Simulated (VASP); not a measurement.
Output of a VASP run:

### OSZICAR
```
       N       E                     dE             d eps       ncg     rms          rms(c)
DAV:   1     0.345867652627E+03    0.34587E+03   -0.17921E+04  1860   0.117E+03
DAV:   2     0.169462603921E+02   -0.32892E+03   -0.32038E+03  2300   0.303E+02
DAV:   3    -0.195001399013E+02   -0.36446E+02   -0.36314E+02  2196   0.111E+02
DAV:   4    -0.202453091755E+02   -0.74517E+00   -0.74455E+00  2238   0.186E+01
DAV:   5    -0.202603039439E+02   -0.14995E-01   -0.14994E-01  2232   0.249E+00    0.954E+00
DAV:   6    -0.192009275458E+02    0.10594E+01   -0.18616E+00  3121   0.471E+01    0.758E+00
DAV:   7    -0.191530595931E+02    0.47868E-01   -0.19614E+00  2411   0.837E+00    0.262E+00
DAV:   8    -0.191225666954E+02    0.30493E-01   -0.32150E-01  2441   0.713E+00    0.546E-01
DAV:   9    -0.191193734560E+02    0.31932E-02   -0.33839E-02  2550   0.407E+00    0.178E-01
DAV:  10    -0.191197627634E+02   -0.38931E-03   -0.49212E-03  2245   0.553E-01    0.831E-02
DAV:  11    -0.191198245787E+02   -0.61815E-04   -0.37866E-04  2789   0.332E-01    0.258E-02
DAV:  12    -0.191198312608E+02   -0.66821E-05   -0.20355E-04  2494   0.194E-01    0.197E-02
DAV:  13    -0.191198335871E+02   -0.23263E-05   -0.18812E-05  2372   0.262E-02    0.918E-03
DAV:  14    -0.191198336188E+02   -0.31749E-07   -0.21178E-06  1622   0.187E-02
   1 F= -.19119834E+02 E0= -.19119834E+02  d E =-.224541E-07
```

File OUTCAR:
```
------------------------ aborting loop because EDIFF is reached ----------------------------------------
  FORCE on cell =-STRESS in cart. coord.  units (eV):
  Direction    XX          YY          ZZ          XY          YZ          ZX
  --------------------------------------------------------------------------------------
  Total       -5.5284420     -5.5284420     -4.9518414      0.0000000      0.0000000      0.0000000
  in kB      -56.4405401    -56.4405401    -50.5539533      0.0000000      0.0000000      0.0000000
  external PRESSURE =     -54.4783445 kB  Pullay stress =       0.0000000 kB
  volume of cell :      156.94
      direct lattice vectors                 reciprocal lattice vectors
     3.789540000  0.000000000  0.000000000     0.263884271  0.000000000  0.000000000
     0.000000000  3.789540000  0.000000000     0.000000000  0.263884271  0.000000000
     0.000000000  0.000000000 10.928214000     0.000000000  0.000000000  0.091506261
  FREE ENERGIE OF THE ION-ELECTRON SYSTEM (eV)
  ---------------------------------------------------
  free  energy   TOTEN  =       -19.1198336188 eV

  energy  without entropy=      -19.1198335964  energy(sigma->0) =      -19.11983361
```
(Selected blocks of OUTCAR.)

**POSCAR**
```
ZnCl2
1
    3.7895400000     0.0000000000     0.0000000000
    0.0000000000     3.7895400000     0.0000000000
    0.0000000000     0.0000000000    10.9282140000
Zn Cl
2 4
Direct
  0.0000000000   0.0000000000   0.0000000000
  0.5000000000   0.5000000000   0.5000000000
  0.0000000000   0.5000000000   0.1250000000
  0.0000000000   0.5000000000   0.6250000000
  0.5000000000   0.0000000000   0.3750000000
  0.5000000000   0.0000000000   0.8750000000
```

Reconstruct the remaining input files.

One answer among several that fit: the input of the run itself, LDA (Ceperley-Alder, Perdew-Zunger), plane waves, VASP's LDA PAW potentials (set 64).

INCAR:
```
SYSTEM = ZnCl2
PREC = Accurate
ENCUT = 300
EDIFF = 1E-6
NELM = 100
ALGO = Normal
LREAL = .FALSE.
LASPH = .TRUE.
ISMEAR = -1
SIGMA = 0.1
LMAXMIX = 4
LWAVE = .FALSE.
LCHARG = .FALSE.
ISIF = 2
```

**KPOINTS**
```
Automatic mesh
0
Gamma
9 9 3
0 0 0
```

POTCAR, in this order: Zn Cl (LDA.64 set). Program: vasp_std.

At this cut-off the stress carries a Pulay error, which pulls relaxed volumes low.

The structure comes from a measured ZnCl2 entry (P4_2/nmc) of the Crystallography Open Database, whose conditions weren't checked. The cell was not relaxed at this level.
